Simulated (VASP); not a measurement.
# LiSi2 in VASP: single point with PBE

Aim: the single point of LiSi2 with PBE.

All numbers are computed with VASP 6.6.1; they aren't measurements. Logs are shortened: lines on timing, memory, paths and dates and some standing lists are left out, and cuts for length are marked.

### Step 1. The cell of the first run

The typed cell holds 6 atoms: a = 5.192 Å, b = 4.177 Å, c = 4.201 Å, α = 90.00°, β = 90.00°, γ = 90.00°.

### Step 2. Single point, PBE

File INCAR:

```
SYSTEM = LiSi2
PREC = Accurate
ENCUT = 520
EDIFF = 1E-6
ISMEAR = 0
SIGMA = 0.1
LREAL = .False.
LASPH = .True.
NELM = 80
ALGO = Normal
ISIF = 2
LWAVE = .False.
LCHARG = .True.
GGA = PE
LELF = .True.
LVHAR = .True.
NBANDS = 20
```

File KPOINTS:

```
regular mesh
0
Gamma
  4 4 6
  0 0 0
```

File POSCAR:

```
LiSi2
1.0
    5.1920433574      0.0000000000      0.0000000000
    0.0000000000      4.1769675983      0.0000000000
    0.0000000000      0.0000000000      4.2008413586
Li Si
2 4
Direct
    0.0000000000      0.0000000000      0.0000000000
    0.5000000000      0.5000000000      0.5000000000
    0.2496600695      0.5000417491      0.0000000000
    0.7503399305      0.4999582509      0.0000000000
    0.7496600695     -0.0000417491      0.5000000000
    0.2503399305      1.0000417491      0.5000000000
```

Potentials or basis: VASP PAW PBE potentials, release 64 (Li_sv, Si).

The run is started by

```sh
$ cat potpaw_PBE.64/Li_sv/POTCAR potpaw_PBE.64/Si/POTCAR > POTCAR
$ mpirun -np 1 vasp_std > vasp.out
```

OUTCAR:

```text
SYSTEM = LiSi2
   PREC = Accurate
   ENCUT = 520
   EDIFF = 1E-6
   ISMEAR = 0
   LREAL = .False.
   LASPH = .True.
   NELM = 80
   ISIF = 2
   GGA = PE

 ion  position               nearest neighbor table
   1  0.000  0.000  0.000-   3 2.46   4 2.46   3 2.46   4 2.46   6 2.47   5 2.47   6 2.47   5 2.47

   2  0.500  0.500  0.500-   5 2.46   6 2.46   6 2.46   5 2.46   4 2.47   3 2.47   4 2.47   3 2.47

   3  0.250  0.500  0.000-   1 2.46   1 2.46   2 2.47   2 2.47   4 2.59   4 2.60   6 2.96   6 2.96
                             6 2.96   6 2.96
   4  0.750  0.500  0.000-   1 2.46   1 2.46   2 2.47   2 2.47   3 2.59   3 2.60   5 2.96   5 2.96
                             5 2.96   5 2.96
   5  0.750  1.000  0.500-   2 2.46   2 2.46   1 2.47   1 2.47   6 2.59   6 2.60   4 2.96   4 2.96
                             4 2.96   4 2.96
   6  0.250  0.000  0.500-   2 2.46   2 2.46   1 2.47   1 2.47   5 2.59   5 2.60   3 2.96   3 2.96
                             3 2.96   3 2.96

  LATTYP: Found a simple orthorhombic cell.
 ALAT       =     4.1769675983
 B/A-ratio  =     1.0057155723
 C/A-ratio  =     1.2430173889

  Lattice vectors:

 A1 = (   0.0000000000,   4.1769675983,   0.0000000000)
 A2 = (   0.0000000000,   0.0000000000,   4.2008413586)
 A3 = (   5.1920433574,   0.0000000000,   0.0000000000)

Analysis of symmetry for initial positions (statically):
=====================================================================
 Subroutine PRICEL returns:
 Original cell was already a primitive cell.

 Routine SETGRP: Setting up the symmetry group for a
 simple orthorhombic supercell.

 Subroutine GETGRP returns: Found  8 space group operations
 (whereof  4 operations were pure point group operations)
 out of a pool of  8 trial point group operations.

The static configuration has the point symmetry C_2h.
 The point group associated with its full space group is D_2h.

Analysis of symmetry for dynamics (positions and initial velocities):
=====================================================================
 Subroutine PRICEL returns:
 Original cell was already a primitive cell.

 Routine SETGRP: Setting up the symmetry group for a
 simple orthorhombic supercell.

 Subroutine GETGRP returns: Found  8 space group operations
 (whereof  4 operations were pure point group operations)
 out of a pool of  8 trial point group operations.

The dynamic configuration has the point symmetry C_2h.
 The point group associated with its full space group is D_2h.

 Subroutine INISYM returns: Found  8 space group operations
 (whereof  4 operations are pure point group operations),
[... 103 lines left out ...]
   NELM   =     80;   NELMIN=  2; NELMDL= -5     # of ELM steps
   EDIFF  = 0.1E-05   stopping-criterion for ELM
   LREAL  =      F    real-space projection
   EDIFFG = 0.1E-04   stopping-criterion for IOM
   NSW    =      0    number of steps for IOM
   IBRION =     -1    ionic relax: 0-MD 1-quasi-New 2-CG
   NFREE  =      0    steps in history (QN), initial steepest desc. (CG)
   ISIF   =      2    stress and relaxation
   ISYM   =      2    0-nonsym 1-usesym 2-fastsym
   POTIM  = 0.5000    time-step for ionic-motion
   TEBEG  =    0.0;   TEEND  =   0.0 temperature during run
   PSTRESS=    0.0 pullay stress
   NELECT =      22.0000    total number of electrons
   NUPDOWN=      -1.0000    fix difference up-down
   EMIN   =  10.00;   EMAX   =-10.00  energy-range for DOS
   EFERMI =   0.00;   METHOD = LEGACY
   ISMEAR =     0;   SIGMA  =   0.10  broadening in eV -4-tet -1-fermi 0-gaus
   EFERMI_NEDOS =   21; number of points for ismear=-14 and -15
   IALGO  =     38    algorithm
   IMIX   =      4    mixing-type and parameters
     AMIX     =   0.40;   BMIX     =  1.00
     AMIX_MAG =   1.60;   BMIX_MAG =  1.00
  volume/ion in A,a.u.               =      15.18       102.47
  Fermi-wavevector in a.u.,A,eV,Ry     =   1.019461  1.926501 14.140537  1.039300
  Thomas-Fermi vector in A             =   2.152976
   LORBIT       =      0    0 simple, 1 ext, 2 COOP (PROOUT), +10 PAW based schemes
   GGA     = PE    functional components
   LHFCALC =     F    Hartree Fock is set to
   AEXX    =    0.0000 exact exchange contribution
   IVDW    =     0    specifies the selected vdW correction
   LEPSILON=     F    determine dielectric tensor
   LRPA    =     F    only Hartree local field effects (RPA)
 non-spin polarized calculation
 Gauss-broadening in eV      SIGMA  =   0.10
  energy-cutoff  :      520.00
  volume of cell :       91.10
 maximum number of plane-waves:      2472
 NGX is ok and might be reduce to    40
   NGX = 19   NGY = 15   NGZ = 15

 number of electron      21.9999981 magnetization

 Free energy of the ion-electron system (eV)
  ---------------------------------------------------
  ext. energy  EPLUGINS =         0.00000000
  ---------------------------------------------------
  free energy    TOTEN  =       -23.88533066 eV

  energy without entropy =      -23.87947121  energy(sigma->0) =      -23.88240093

 E-fermi :   6.1363     XC(G=0):  -9.9509

 val. band max:        5.9947977026   @ k =   0.2500   0.0000   0.5000
 cond. band min:       6.1962580148   @ k =   0.2500   0.2500   0.1667
 fundamental gap:      0.2014603122
 Fermi energy:         6.1363366188

 k-point     1 :       0.0000    0.0000    0.0000
  band No.  band energies     occupation
      1     -39.1206      2.00000
      2     -39.1186      2.00000
      3      -5.0187      2.00000
      4      -0.9765      2.00000
      5       0.1262      2.00000
      6       1.1732      2.00000
[... 541 lines left out ...]
     19      12.6359      0.00000
     20      12.6359      0.00000

 [... further k-points ...]
[... 5 lines left out ...]
  --------------------------------------------------------------------------------------
  -------------------------------------------------------------------------------------
  Total       -0.0894073      0.0451974     -0.0307465      0.0000000      0.0000000      0.0000000
  in kB       -1.5723442      0.7948563     -0.5407178      0.0000000      0.0000000      0.0000000
  external PRESSURE =      -0.4394019 kB  Pullay stress =       0.0000000 kB

 VOLUME and BASIS-vectors are now :
 -----------------------------------------------------------------------------
  energy-cutoff  :      520.00
  volume of cell :       91.10
      direct lattice vectors                 reciprocal lattice vectors
     5.192043357  0.000000000  0.000000000     0.192602398  0.000000000  0.000000000
     0.000000000  4.176967598  0.000000000     0.000000000  0.239408130  0.000000000
     0.000000000  0.000000000  4.200841359     0.000000000  0.000000000  0.238047552

 POSITION                                       TOTAL-FORCE (eV/Angst)
 -----------------------------------------------------------------------------------
      0.00000      0.00000      0.00000        -0.000000     -0.000000      0.000000
      2.59602      2.08848      2.10042        -0.000000     -0.000000      0.000000
      1.29625      2.08866      0.00000         0.004586     -0.000718      0.000000
      3.89580      2.08831      0.00000        -0.004586      0.000718      0.000000
      3.89227      4.17679      2.10042         0.004586      0.000718      0.000000
      1.29978      0.00017      2.10042        -0.004586     -0.000718     -0.000000
 -----------------------------------------------------------------------------------
    total drift:                               -0.000000      0.000000     -0.000000

  FREE ENERGIE OF THE ION-ELECTRON SYSTEM (eV)
  ---------------------------------------------------
  free  energy   TOTEN  =       -23.8853306605 eV

  energy  without entropy=      -23.8794712083  energy(sigma->0) =      -23.88240093
```

It took 72 s on 1 thread of Intel Xeon 8259CL, shared host; peak memory 0.21 GiB.

What came out:

* Free energy: -23.8853 eV
* Largest force: 0.005 eV/Å
* Band gap on the k mesh: zero (bands 11 and 12 overlap by 4.58 eV)

Forces on the atoms (eV/Å):
```
Li   0.000  0.000  0.000
Li   0.000  0.000  0.000
Si   0.005 -0.001  0.000
Si  -0.005  0.001  0.000
Si   0.005  0.001  0.000
Si  -0.005 -0.001  0.000
```

Levels at points of the mesh, in eV from the Fermi level:
```tsv
k point	band 7	band 8	band 9	band 10	band 11	band 12	band 13	band 14	band 15	band 16
(0.00, 0.00, 0.00)	-3.58	-3.52	-1.36	-0.36	0.35	0.41	2.25	2.28	2.42	3.73
(0.50, 0.00, 0.00)	-2.35	-2.35	-2.30	-2.30	0.07	0.07	3.10	3.10	4.30	4.30
(0.00, 0.50, 0.00)	-3.69	-3.69	-1.65	-1.65	-0.40	-0.40	2.23	2.23	3.30	3.30
(0.50, 0.50, 0.00)	-0.83	-0.83	-0.25	-0.25	0.09	0.09	0.40	0.40	2.78	2.78
(0.00, 0.00, 0.50)	-3.69	-3.69	-1.62	-1.62	-0.35	-0.35	2.27	2.27	3.38	3.38
(0.50, 0.00, 0.50)	-0.81	-0.81	-0.19	-0.19	0.14	0.14	0.41	0.41	2.79	2.79
(0.00, 0.50, 0.50)	-3.91	-3.91	-3.53	-3.53	-2.15	-2.15	2.71	2.71	5.41	5.41
(0.50, 0.50, 0.50)	-4.20	-4.20	-3.69	-3.69	2.42	2.42	2.45	2.45	6.20	6.20
```

Caveat: the k points lie up to 0.38 Å⁻¹ apart, too coarse for converged energies and pressures of a metal; the cutoff is under 1.25 times the usual one of these potentials, so pressure, stress and relaxed cells hold a basis-set (Pulay) error.

The gap in the log of VASP goes by the Fermi energy; the results here count the filled bands.